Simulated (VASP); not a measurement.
OSZICAR of a VASP run on GaFe3 (space group Fm-3m):

### OSZICAR
```
       N       E                     dE             d eps       ncg     rms          rms(c)
DAV:   1     0.225267778580E+03    0.22527E+03   -0.14257E+04   324   0.202E+03
DAV:   2    -0.998014536262E+01   -0.23525E+03   -0.22607E+03   300   0.420E+02
DAV:   3    -0.306060276691E+02   -0.20626E+02   -0.19583E+02   358   0.128E+02
DAV:   4    -0.311892474596E+02   -0.58322E+00   -0.57608E+00   341   0.234E+01
DAV:   5    -0.312045822263E+02   -0.15335E-01   -0.15325E-01   381   0.361E+00    0.196E+01
DAV:   6    -0.303122399606E+02    0.89234E+00   -0.56773E+01   409   0.886E+01    0.321E+01
DAV:   7    -0.338518563765E+02   -0.35396E+01   -0.33396E+01   393   0.825E+01    0.398E+01
DAV:   8    -0.274915460247E+02    0.63603E+01   -0.23624E+01   425   0.532E+01    0.136E+01
DAV:   9    -0.278328612351E+02   -0.34132E+00   -0.17735E+00   378   0.130E+01    0.102E+01
DAV:  10    -0.279559123469E+02   -0.12305E+00   -0.45396E-01   436   0.819E+00    0.437E+00
DAV:  11    -0.280090379592E+02   -0.53126E-01   -0.19631E-01   439   0.334E+00    0.245E+00
DAV:  12    -0.280569041859E+02   -0.47866E-01   -0.75726E-02   421   0.353E+00    0.239E+00
DAV:  13    -0.280493603687E+02    0.75438E-02   -0.13416E-02   425   0.171E+00    0.119E+00
DAV:  14    -0.280525174144E+02   -0.31570E-02   -0.69644E-03   446   0.116E+00    0.621E-01
DAV:  15    -0.280514127481E+02    0.11047E-02   -0.35272E-03   469   0.840E-01    0.209E-01
DAV:  16    -0.280516600994E+02   -0.24735E-03   -0.53752E-04   371   0.286E-01    0.189E-01
DAV:  17    -0.280515015708E+02    0.15853E-03   -0.22043E-04   420   0.259E-01    0.466E-02
DAV:  18    -0.280515035517E+02   -0.19808E-05   -0.59599E-05   444   0.896E-02    0.319E-02
DAV:  19    -0.280515072965E+02   -0.37448E-05   -0.87203E-06   342   0.401E-02    0.960E-03
DAV:  20    -0.280515072138E+02    0.82689E-07   -0.70379E-07   171   0.762E-03
   1 F= -.28051507E+02 E0= -.28048358E+02  d E =-.944649E-02  mag=     8.2497
```

### Question
Which electronic solver shows in the log?

### Answer
It is blocked Davidson (ALGO = Normal, or the opening steps of other solvers). The INCAR had ALGO = Normal.

### Question
How was spin treated?

### Answer
Collinear spin (ISPIN = 2): the summary line carries one mag value, 8.25 μB in the cell.

### Question
Can the final energy be trusted as converged?

### Answer
Self-consistency was reached. It stopped with EDIFF = 1E-6, NELM = 100 (PBE GGA, plane waves, VASP's PBE PAW potentials (set 64)).  The run has a spin-polarised start.

The structure comes from a computed database's GaFe3 entry (Fm-3m); how it stands against other phases isn't given here. The cell was not relaxed at this level. The k-mesh is coarse (spacing up to 0.94 per Å, 2π included), so the numbers may not be converged in it. The run is one of a series of settings (KPOINTS 2×2×2 Γ-centred mesh against the base run), some of them coarse on purpose.
